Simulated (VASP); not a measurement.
# HfTe3Pb (Pm-3m) in VASP: single point with LDA

Aim: the single point of HfTe3Pb with LDA.

Everything below comes from runs of VASP 6.6.1. Logs are shortened: lines on timing, memory, paths and dates and some standing lists are left out, and cuts for length are marked.

## (1) The structure

It takes space group Pm-3m (No. 221, cubic). Conventional cell: a = 5.665 Å, b = 5.665 Å, c = 5.665 Å, α = 90.00°, β = 90.00°, γ = 90.00°. Pb (site symmetry m-3m) is surrounded by 12 Te at 4.01 Å. Hf (site symmetry m-3m) has 6 Te at 2.83 Å as nearest neighbours. Around Te (site symmetry 4/mmm) lie 2 Hf at 2.83 Å.

The cell was built by a generator and needn't be a form met in nature.

## (2) Single point, LDA

The input, INCAR:

```
PREC = Accurate ; ENCUT = 520
EDIFF = 1E-7 ; ISMEAR = 0
SIGMA = 0.1 ; LREAL = F
LASPH = T ; NELM = 80
ALGO = Normal ; ISIF = 2
LWAVE = F ; LCHARG = F
NBANDS = 29
```

The input, KPOINTS:

```
regular mesh
0
Gamma
  4 4 4
```

The input, POSCAR:

```
HfTe3Pb
1.0
    5.6648000000      0.0000000000      0.0000000000
    0.0000000000      5.6648000000      0.0000000000
    0.0000000000      0.0000000000      5.6648000000
Pb Hf Te
1 1 3
Direct
    0.0000000000      0.0000000000      0.0000000000
    0.5000000000      0.5000000000      0.5000000000
    0.5000000000      0.5000000000      0.0000000000
    0.5000000000      0.0000000000      0.5000000000
    0.0000000000      0.5000000000      0.5000000000
```

Potentials or basis: VASP PAW LDA potentials, release 64 (Pb_d, Hf_pv, Te).

Command:

```console
$ cat potpaw_LDA.64/Pb_d/POTCAR potpaw_LDA.64/Hf_pv/POTCAR potpaw_LDA.64/Te/POTCAR > POTCAR
$ mpirun -np 1 vasp_std > vasp.out
```

OUTCAR:

```text
PREC = Accurate
   ENCUT = 520
   EDIFF = 1E-7
   ISMEAR = 0
   LREAL = F
   LASPH = T
   NELM = 80
   ISIF = 2

 ion  position               nearest neighbor table
   1  0.000  0.000  0.000-
   2  0.500  0.500  0.500-   3 2.83   4 2.83   5 2.83   3 2.83   4 2.83   5 2.83
   3  0.500  0.500  0.000-   2 2.83   2 2.83
   4  0.500  0.000  0.500-   2 2.83   2 2.83
   5  0.000  0.500  0.500-   2 2.83   2 2.83

  LATTYP: Found a simple cubic cell.
 ALAT       =     5.6648000000

  Lattice vectors:

 A1 = (   5.6648000000,   0.0000000000,   0.0000000000)
 A2 = (   0.0000000000,   5.6648000000,   0.0000000000)
 A3 = (   0.0000000000,   0.0000000000,   5.6648000000)

Analysis of symmetry for initial positions (statically):
=====================================================================
 Subroutine PRICEL returns:
 Original cell was already a primitive cell.

 Routine SETGRP: Setting up the symmetry group for a
 simple cubic supercell.

 Subroutine GETGRP returns: Found 48 space group operations
 (whereof 48 operations were pure point group operations)
 out of a pool of 48 trial point group operations.

The static configuration has the point symmetry O_h .

Analysis of symmetry for dynamics (positions and initial velocities):
=====================================================================
 Subroutine PRICEL returns:
 Original cell was already a primitive cell.

 Routine SETGRP: Setting up the symmetry group for a
 simple cubic supercell.

 Subroutine GETGRP returns: Found 48 space group operations
 (whereof 48 operations were pure point group operations)
 out of a pool of 48 trial point group operations.

The dynamic configuration has the point symmetry O_h .

 Subroutine INISYM returns: Found 48 space group operations
 (whereof 48 operations are pure point group operations),
 and found     1 'primitive' translations

----------------------------------------------------------------------------------------

                                     Primitive cell

  volume of cell :     181.7832

  direct lattice vectors                    reciprocal lattice vectors
     5.664800000  0.000000000  0.000000000     0.176528739  0.000000000  0.000000000
     0.000000000  5.664800000  0.000000000     0.000000000  0.176528739  0.000000000
     0.000000000  0.000000000  5.664800000     0.000000000  0.000000000  0.176528739

  length of vectors
     5.664800000  5.664800000  5.664800000     0.176528739  0.176528739  0.176528739

  position of ions in fractional coordinates (direct lattice)
     0.000000000  0.000000000  0.000000000
     0.500000000  0.500000000  0.500000000
     0.500000000  0.500000000  0.000000000
     0.500000000  0.000000000  0.500000000
     0.000000000  0.500000000  0.500000000

  ion indices of the primitive-cell ions
   primitive index   ion index
                 1           1
                 2           2
                 3           3
                 4           4
                 5           5

----------------------------------------------------------------------------------------

 KPOINTS: regular mesh

Automatic generation of k-mesh.
 Grid dimensions read from file:
 generate k-points for:    4    4    4

 Generating k-lattice:

  Cartesian coordinates                     Fractional coordinates (reciprocal lattice)
     0.044132185  0.000000000  0.000000000     0.250000000  0.000000000  0.000000000
     0.000000000  0.044132185  0.000000000     0.000000000  0.250000000  0.000000000
     0.000000000  0.000000000  0.044132185     0.000000000  0.000000000  0.250000000

  Length of vectors
     0.044132185  0.044132185  0.044132185

  Shift w.r.t. Gamma in fractional coordinates (k-lattice)
     0.000000000  0.000000000  0.000000000

 Subroutine IBZKPT returns following result:
 ===========================================

 Found     10 irreducible k-points:

 Following reciprocal coordinates:
            Coordinates               Weight
  0.000000  0.000000  0.000000      1.000000
  0.250000  0.000000  0.000000      6.000000
  0.500000  0.000000  0.000000      3.000000
  0.250000  0.250000  0.000000     12.000000
  0.500000  0.250000  0.000000     12.000000
  0.500000  0.500000  0.000000      3.000000
  0.250000  0.250000  0.250000      8.000000
  0.500000  0.250000  0.250000     12.000000
  0.500000  0.500000  0.250000      6.000000
  0.500000  0.500000  0.500000      1.000000
   k-points           NKPTS =     10   k-points in BZ     NKDIM =     10   number of bands    NBANDS=     29
   number of dos      NEDOS =    301   number of ions     NIONS =      5
   total plane-waves  NPLWV =  74088
   dimension x,y,z NGX =    42 NGY =   42 NGZ =   42
   dimension x,y,z NGXF=    84 NGYF=   84 NGZF=   84
   ions per type =               1   1   3
   NGX,Y,Z   is equivalent  to a cutoff of  12.33, 12.33, 12.33 a.u.
   NGXF,Y,Z  is equivalent  to a cutoff of  24.65, 24.65, 24.65 a.u.
 SYSTEM =  unknown system
   PREC   = accura    normal or accurate (medium, high low for compatibility)
   ISTART =      0    job   : 0-new  1-cont  2-samecut
   ICHARG =      2    charge: 1-file 2-atom 10-const
   ISPIN  =      1    spin polarized calculation?
   LNONCOLLINEAR =      F non collinear calculations
   LSORBIT =      F    spin-orbit coupling
   LASPH  =      T    aspherical Exc in radial PAW
   ENCUT  =  520.0 eV  38.22 Ry    6.18 a.u.  10.53 10.53 10.53*2*pi/ulx,y,z
   NELM   =     80;   NELMIN=  2; NELMDL= -5     # of ELM steps
   EDIFF  = 0.1E-06   stopping-criterion for ELM
   LREAL  =      F    real-space projection
   EDIFFG = 0.1E-05   stopping-criterion for IOM
   NSW    =      0    number of steps for IOM
   IBRION =     -1    ionic relax: 0-MD 1-quasi-New 2-CG
   NFREE  =      0    steps in history (QN), initial steepest desc. (CG)
   ISIF   =      2    stress and relaxation
   ISYM   =      2    0-nonsym 1-usesym 2-fastsym
   POTIM  = 0.5000    time-step for ionic-motion
   TEBEG  =    0.0;   TEEND  =   0.0 temperature during run
   PSTRESS=    0.0 pullay stress
   NELECT =      42.0000    total number of electrons
   NUPDOWN=      -1.0000    fix difference up-down
   EMIN   =  10.00;   EMAX   =-10.00  energy-range for DOS
   EFERMI =   0.00;   METHOD = LEGACY
   ISMEAR =     0;   SIGMA  =   0.10  broadening in eV -4-tet -1-fermi 0-gaus
   EFERMI_NEDOS =   21; number of points for ismear=-14 and -15
   IALGO  =     38    algorithm
   IMIX   =      4    mixing-type and parameters
     AMIX     =   0.40;   BMIX     =  1.00
     AMIX_MAG =   1.60;   BMIX_MAG =  1.00
  volume/ion in A,a.u.               =      36.36       245.35
  Fermi-wavevector in a.u.,A,eV,Ry     =   1.004554  1.898332 13.730034  1.009129
  Thomas-Fermi vector in A             =   2.137177
   LORBIT       =      0    0 simple, 1 ext, 2 COOP (PROOUT), +10 PAW based schemes
   GGA     = CA    functional components
   LHFCALC =     F    Hartree Fock is set to
   AEXX    =    0.0000 exact exchange contribution
   IVDW    =     0    specifies the selected vdW correction
   LEPSILON=     F    determine dielectric tensor
   LRPA    =     F    only Hartree local field effects (RPA)
 non-spin polarized calculation
 Gauss-broadening in eV      SIGMA  =   0.10
  energy-cutoff  :      520.00
  volume of cell :      181.78
 maximum number of plane-waves:      4945
   NGX = 21   NGY = 21   NGZ = 21

 number of electron      42.0000017 magnetization

 Free energy of the ion-electron system (eV)
  ---------------------------------------------------
  ext. energy  EPLUGINS =         0.00000000
  ---------------------------------------------------
  free energy    TOTEN  =       -26.86034559 eV

  energy without entropy =      -26.84441052  energy(sigma->0) =      -26.85237805

 E-fermi :   4.3094     XC(G=0):  -9.1064

 val. band max:        4.2672855942   @ k =   0.2500   0.2500   0.2500
 cond. band min:       4.3411777676   @ k =   0.5000   0.5000   0.0000
 fundamental gap:      0.0738921734
 Fermi energy:         4.3094060581

 k-point     1 :       0.0000    0.0000    0.0000
  band No.  band energies     occupation
      1     -27.4172      2.00000
      2     -27.4172      2.00000
      3     -27.4172      2.00000
      4     -13.6280      2.00000
      5     -13.6280      2.00000
      6     -13.6255      2.00000
[... 21 lines left out ...]
     28       6.3116      0.00000
     29       6.3116      0.00000

 k-point     2 :       0.2500    0.0000    0.0000
  band No.  band energies     occupation
      1     -27.4170      2.00000
      2     -27.4170      2.00000
      3     -27.4164      2.00000
      4     -13.6279      2.00000
      5     -13.6273      2.00000
      6     -13.6257      2.00000
[... 21 lines left out ...]
     28       6.1955      0.00000
     29       6.4162      0.00000

 k-point     3 :       0.5000    0.0000    0.0000
  band No.  band energies     occupation
      1     -27.4169      2.00000
      2     -27.4169      2.00000
      3     -27.4156      2.00000
      4     -13.6278      2.00000
      5     -13.6267      2.00000
      6     -13.6260      2.00000
[... 21 lines left out ...]
     28       6.5320      0.00000
     29       6.5320      0.00000

 k-point     4 :       0.2500    0.2500    0.0000
  band No.  band energies     occupation
      1     -27.4169      2.00000
      2     -27.4163      2.00000
      3     -27.4163      2.00000
      4     -13.6275      2.00000
      5     -13.6270      2.00000
      6     -13.6261      2.00000
[... 149 lines left out ...]
     28       7.8661      0.00000
     29       8.2616      0.00000

 k-point     9 :       0.5000    0.5000    0.2500
  band No.  band energies     occupation
      1     -27.4160      2.00000
      2     -27.4153      2.00000
      3     -27.4153      2.00000
      4     -13.6268      2.00000
      5     -13.6265      2.00000
      6     -13.6264      2.00000
[... 21 lines left out ...]
     28       7.7607      0.00000
     29       9.6208      0.00000

 k-point    10 :       0.5000    0.5000    0.5000
  band No.  band energies     occupation
      1     -27.4152      2.00000
      2     -27.4152      2.00000
      3     -27.4152      2.00000
      4     -13.6268      2.00000
      5     -13.6268      2.00000
      6     -13.6268      2.00000
[... 21 lines left out ...]
     28       8.8789      0.00000
     29       8.8789      0.00000

------------------------ aborting loop because EDIFF is reached ----------------------------------------

  FORCE on cell =-STRESS in cart. coord.  units (eV):
  Direction    XX          YY          ZZ          XY          YZ          ZX
  --------------------------------------------------------------------------------------
  -------------------------------------------------------------------------------------
  Total       -5.8406364     -5.8406364     -5.8406364      0.0000000     -0.0000000      0.0000000
  in kB      -51.4774481    -51.4774481    -51.4774481      0.0000000     -0.0000000      0.0000000
  external PRESSURE =     -51.4774481 kB  Pullay stress =       0.0000000 kB

 VOLUME and BASIS-vectors are now :
 -----------------------------------------------------------------------------
  energy-cutoff  :      520.00
  volume of cell :      181.78
      direct lattice vectors                 reciprocal lattice vectors
     5.664800000  0.000000000  0.000000000     0.176528739  0.000000000  0.000000000
     0.000000000  5.664800000  0.000000000     0.000000000  0.176528739  0.000000000
     0.000000000  0.000000000  5.664800000     0.000000000  0.000000000  0.176528739

 POSITION                                       TOTAL-FORCE (eV/Angst)
 -----------------------------------------------------------------------------------
      0.00000      0.00000      0.00000         0.000000      0.000000      0.000000
      2.83240      2.83240      2.83240         0.000000      0.000000      0.000000
      2.83240      2.83240      0.00000         0.000000      0.000000      0.000000
      2.83240      0.00000      2.83240         0.000000      0.000000      0.000000
      0.00000      2.83240      2.83240         0.000000      0.000000      0.000000
 -----------------------------------------------------------------------------------
    total drift:                                0.000000     -0.000000     -0.000000

  FREE ENERGIE OF THE ION-ELECTRON SYSTEM (eV)
  ---------------------------------------------------
  free  energy   TOTEN  =       -26.8603455886 eV

  energy  without entropy=      -26.8444105188  energy(sigma->0) =      -26.85237805
```

Run time: 25 s. Hardware: 1 thread of Intel Xeon 6975P-C (Granite Rapids), shared host; peak memory 0.24 GiB.

What came out:

```yaml
Free_energy: -26.8603 eV
Pressure: -5.1 GPa
Band_gap_on_the_k_mesh: none (metal or under the smearing width)
```
